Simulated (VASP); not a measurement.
A cell of PbI2 (1T layered) near equilibrium:

```xyz
3
Lattice="2.3392 -4.0516 0.0000 2.3392 4.0516 0.0000 0.0000 0.0000 7.6708" Properties=species:S:1:pos:R:3 pbc="T T T"
Pb     0.0000     0.0000     0.0000
I      2.3392     1.3506     1.8597
I      2.3392    -1.3506     5.8111
```

Level of theory: PBE GGA, VASP's PBE PAW potentials (set 64) (plane waves; VASP 6.6.1).

Without a dispersion term in the relaxation, distances and binding between the weakly bound layers, chains or molecules are unreliable, and so is what depends on them. Unless said otherwise, spin-orbit coupling is left out, though it shifts the bands of the heavy elements here.

| run | ΔE (meV/atom) | σxx | σyy | σzz | largest shear component, with its sign (GPa) | gap (eV) |
|---|---|---|---|---|---|---|
| as it is | 0.0 | -0.04 | -0.04 | -0.01 | 0.00 | 2.42 |
| after one change | 7.2 | 0.83 | 0.83 | 0.17 | 0.00 | 2.47 |
Stress is in GPa, positive when the cell is compressed; gaps are those on the k-mesh, and 0.00 means metallic.

Question: Which change was made?
A) uniaxial strain of -2.0 % along z
B) biaxial strain of -3.0 % in the xy plane with the ions relaxed
C) shear strain γ_xz = +2.0 %
D) shear strain γ_xy = -0.5 % with the ions relaxed

Answer: B, biaxial strain of -3.0 % in the xy plane with the ions relaxed

The compound is PbI2 in the 1T layered structure.
